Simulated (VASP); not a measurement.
# GaH₂O₂F: constrained RPA: how the levels kept from screening move one pair's Coulomb integrals

GaH₂O₂F, molecule in box, 6 atoms in the cell. PBE, constrained RPA for the effective Coulomb interaction; PAW potentials O_GW, Ga_d_GW, F_GW, H_GW (PBE set).

Room added around the molecule (Å): 8; Target states: HOMO and LUMO; Empty bands asked for: 370; Cutoff of the response function (eV): 80.

## Input

INCAR.step1:
```
SYSTEM = GaH2O2F
ENCUT = 490
PREC = Accurate
ISMEAR = -1
SIGMA = 0.02
LASPH = .True.
EDIFF = 1E-7
GGA = PE
ALGO = Normal
NELM = 150
LWAVE = .True.
LCHARG = .False.
```

INCAR.step2, as INCAR.step1 but for:
```
- NELM = 150
+ NELM = 40
+ NELMIN = 12
+ NBANDS = 387
+ LOPTICS = .True.
```

INCAR.step3:
```
SYSTEM = GaH2O2F
ENCUT = 490
PREC = Accurate
ISMEAR = -1
SIGMA = 0.02
LASPH = .True.
GGA = PE
ALGO = CRPA
NBANDS = 388
ENCUTGW = 80
PRECFOCK = Fast
LOCALIZED_BASIS = BLOCH
LWAVE = .False.
LCHARG = .False.
NTARGET_STATES = 17 18
```

INCAR.step4, as INCAR.step3 but for:
```
+ NCRPA_BANDS = 17 18
```

INCAR.step5 to INCAR.step6 change the same tag again: NCRPA_BANDS = 16 17 18 19, 15 16 17 18 19 20.

KPOINTS:
```
k-points
0
Gamma
  1 1 1
```

POSCAR:
```
GaH2O2F
1.0
    9.9100000000      0.0000000000      0.0000000000
    0.0000000000     11.0500000000      0.0000000000
    0.0000000000      0.0000000000     11.2400000000
O Ga F H
2 1 1 2
Direct
    0.4530877900      0.6281357500      0.4285898600
    0.5632391600      0.4296470500      0.5985275800
    0.4761957600      0.4748868800      0.4692660200
    0.4101614500      0.3620905000      0.3778781100
    0.4034813300      0.6379095000      0.3558140600
    0.5965186700      0.4967873400      0.6441859400
```

Commands (each step's output is kept before the next begins):
```
cat potpaw_PBE.64/O_GW/POTCAR potpaw_PBE.64/Ga_d_GW/POTCAR potpaw_PBE.64/F_GW/POTCAR potpaw_PBE.64/H_GW/POTCAR > POTCAR
cp INCAR.step1 INCAR
mpirun -np 4 vasp_std > vasp.out
cp INCAR.step2 INCAR
mpirun -np 4 vasp_std > vasp.out
cp INCAR.step3 INCAR
mpirun -np 4 vasp_std > vasp.out
rm WFULL*.tmp
cp INCAR.step4 INCAR
mpirun -np 4 vasp_std > vasp.out
rm WFULL*.tmp
cp INCAR.step5 INCAR
mpirun -np 4 vasp_std > vasp.out
rm WFULL*.tmp
cp INCAR.step6 INCAR
mpirun -np 4 vasp_std > vasp.out
```

## Result

- Smallest screened Coulomb mean in the table (eV): 6.87
- Largest (eV): 6.95

The same integrals with different levels kept from screening:

| Transitions left out of the screening | Number of target states | Screened Coulomb mean (eV) | Screened exchange between states (eV) | Bare exchange between states (eV) |
|---|---|---|---|---|
| nothing | 2 | 6.87 | 0.15 | 0.17 |
| HOMO and LUMO (bands 17 to 18) | 2 | 6.87 | 0.16 | 0.17 |
| HOMO-1 to LUMO+1 (bands 16 to 19) | 2 | 6.93 | 0.16 | 0.17 |
| HOMO-2 to LUMO+2 (bands 15 to 20) | 2 | 6.95 | 0.16 | 0.17 |

Target levels:

| Band | Energy (eV) | Occupation |
|---|---|---|
| 17 | -7.39 | 1.00 |
| 18 | -2.28 | 0.00 |

VASP 6.6.1 took 281 s on 4 cores (Intel Xeon Platinum 8259CL @ 2.50GHz (Skylake/Cascade Lake)), a shared host.
